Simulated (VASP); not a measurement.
Calculation: PW91 GGA, VASP's PBE PAW potentials (set 64) (plane waves; VASP).

The input files of a VASP run:

### INCAR
```
LASPH=.TRUE.   ! aspherical one-centre terms
LMAXMIX=6   ! l cut-off of mixed one-centre charges
SIGMA=0.05   ! width (eV)
SYSTEM=HgSe
LORBIT=11
ALGO=Normal
LWAVE=.FALSE.
NELM=100   ! most electronic steps
EDIFF=1E-7
ICHARG=11
GGA=91   ! PW91
ISMEAR=0   ! Gaussian
LREAL=.FALSE.   ! projection in real space or not
PREC=Accurate
ENCUT=520   ! plane-wave cut-off (eV)
LCHARG=.FALSE.
```

### KPOINTS
```
k-points along high-symmetry lines
15
Line-mode
Reciprocal
  0.000000   0.000000   0.000000 ! GAMMA
 -0.500000  -0.500000   0.000000 ! X

 -0.500000  -0.500000   0.000000 ! X
 -0.375000  -0.375000   0.250000 ! U

 -0.375000  -0.000000   0.375000 ! K
  0.000000   0.000000   0.000000 ! GAMMA

  0.000000   0.000000   0.000000 ! GAMMA
  0.000000   0.000000   0.500000 ! L

  0.000000   0.000000   0.500000 ! L
 -0.500000  -0.250000   0.250000 ! W

 -0.500000  -0.250000   0.250000 ! W
 -0.500000  -0.500000   0.000000 ! X
```

### POSCAR
```
HgSe
1
    0.0000000000     3.1357500451     3.1357500451
    3.1357500451     0.0000000000     3.1357500451
    3.1357500451     3.1357500451     0.0000000000
Hg Se
1 1
Direct
  0.0000000000   0.0000000000   0.0000000000
  0.2500000000   0.2500000000   0.2500000000
```

POTCAR, in this order: Hg Se (PBE.64 set). Program: vasp_std. Read from the step before: CHGCAR.

What VASP printed:

File OUTCAR:
```
 ion  position               nearest neighbor table
   1  0.000  0.000  0.000-   2 2.72   2 2.72   2 2.72   2 2.72
   2  0.250  0.250  0.250-   1 2.72   1 2.72   1 2.72   1 2.72
  LATTYP: Found a face centered cubic cell.
 ALAT       =     6.2715000902
 Subroutine PRICEL returns:
 Original cell was already a primitive cell.
 Subroutine GETGRP returns: Found 24 space group operations
The static configuration has the point symmetry T_d .
The dynamic configuration has the point symmetry T_d .
 Subroutine INISYM returns: Found 24 space group operations
   k-points           NKPTS =     90   k-points in BZ     NKDIM =     90   number of bands    NBANDS=     13
   number of dos      NEDOS =    301   number of ions     NIONS =      2
   total plane-waves  NPLWV =  46656
   dimension x,y,z NGX =    36 NGY =   36 NGZ =   36
   dimension x,y,z NGXF=    72 NGYF=   72 NGZF=   72
   ions per type =               1   1
   PREC   = accura    normal or accurate (medium, high low for compatibility)
   ISTART =      0    job   : 0-new  1-cont  2-samecut
   ICHARG =     11    charge: 1-file 2-atom 10-const
   ISPIN  =      1    spin polarized calculation?
   LNONCOLLINEAR =      F non collinear calculations
   LSORBIT =      F    spin-orbit coupling
   INIWAV =      1    electr: 0-lowe 1-rand  2-diag
   ENCUT  =  520.0 eV  38.22 Ry    6.18 a.u.   8.25  8.25  8.25*2*pi/ulx,y,z
   NELM   =    100;   NELMIN=  2; NELMDL= -5     # of ELM steps
   EDIFF  = 0.1E-06   stopping-criterion for ELM
   LREAL  =      F    real-space projection
   NLSPLINE    = F    spline interpolate recip. space projectors
   LMAXMIX     =    6 max onsite mixed and CHGCAR
   VOSKOWN=      0    Vosko Wilk Nusair interpolation
   EDIFFG = 0.1E-05   stopping-criterion for IOM
   NSW    =      0    number of steps for IOM
   NBLOCK =      1;   KBLOCK =      1    inner block; outer block
   IBRION =     -1    ionic relax: 0-MD 1-quasi-New 2-CG
   NFREE  =      0    steps in history (QN), initial steepest desc. (CG)
   ISIF   =      2    stress and relaxation
   ISYM   =      2    0-nonsym 1-usesym 2-fastsym
   TEIN   =    0.0    initial temperature
   TEBEG  =    0.0;   TEEND  =   0.0 temperature during run
...
```

OSZICAR:
```
       N       E                     dE             d eps       ncg     rms          rms(c)
DAV:   1     0.112017597356E+03    0.11202E+03   -0.85415E+03  2364   0.121E+03
DAV:   2     0.135781682489E+01   -0.11066E+03   -0.10489E+03  2615   0.279E+02
DAV:   3    -0.338611193048E+01   -0.47439E+01   -0.46839E+01  2740   0.581E+01
DAV:   4    -0.341781270313E+01   -0.31701E-01   -0.31619E-01  2610   0.462E+00
DAV:   5    -0.341799640758E+01   -0.18370E-03   -0.18370E-03  2730   0.336E-01
DAV:   6    -0.341799813412E+01   -0.17265E-05   -0.17266E-05  2665   0.308E-02
DAV:   7    -0.341799815960E+01   -0.25476E-07   -0.25413E-07  2760   0.325E-03
   1 F= -.34179982E+01 E0= -.34162833E+01  d E =-.342969E-02
```

**OUTCAR**
```
 val. band max:        0.8678257513   @ k =   0.0000   0.0000   0.0000

 cond. band min:       0.9443947108   @ k =   0.0000   0.0000   0.0357



 k-point     1 :       0.0000    0.0000    0.0000
  band No.  band energies     occupation
      1     -11.9802      2.00000
      2      -5.8032      2.00000
      3      -5.8032      2.00000
      4      -5.8032      2.00000
      5      -5.2056      2.00000
      6      -5.2056      2.00000
      7      -0.1845      2.00000
      8       0.8678      1.49211
      9       0.8678      1.49211
     10       0.8678      1.49211
     11       6.4502      0.00000
     12       6.4502      0.00000
     13       6.4502      0.00000

 k-point     2 :      -0.0357   -0.0357    0.0000
  band No.  band energies     occupation
      1     -11.9742      2.00000
      2      -5.8026      2.00000
      3      -5.7991      2.00000
      4      -5.7991      2.00000
      5      -5.2072      2.00000
      6      -5.2045      2.00000
      7      -0.3052      2.00000
      8       0.8372      1.87335
      9       0.8372      1.87335
     10       0.9956      0.00315
     11       6.3534      0.00000
     12       6.4895      0.00000
     13       6.4895      0.00000

 k-point     3 :      -0.0714   -0.0714    0.0000
  band No.  band energies     occupation
      1     -11.9562      2.00000
      2      -5.8004      2.00000
      3      -5.7868      2.00000
      4      -5.7868      2.00000
      5      -5.2120      2.00000
      6      -5.2012      2.00000
      7      -0.5716      2.00000
      8       0.7487      1.99994
      9       0.7487      1.99994
     10       1.2818      0.00000
     11       6.1106      0.00000
     12       6.6045      0.00000
     13       6.6045      0.00000

 k-point     4 :      -0.1071   -0.1071    0.0000
  band No.  band energies     occupation
      1     -11.9272      2.00000
      2      -5.7959      2.00000
      3      -5.7667      2.00000
      4      -5.7667      2.00000
...
```

The density is held fixed in this step, so its total energy and stress have no physical meaning. Unless said otherwise, spin-orbit coupling is left out, though it shifts the bands of the heavy elements here.

The compound is HgSe in the zinc blende structure. It was relaxed first, which changed the volume by +10 %.
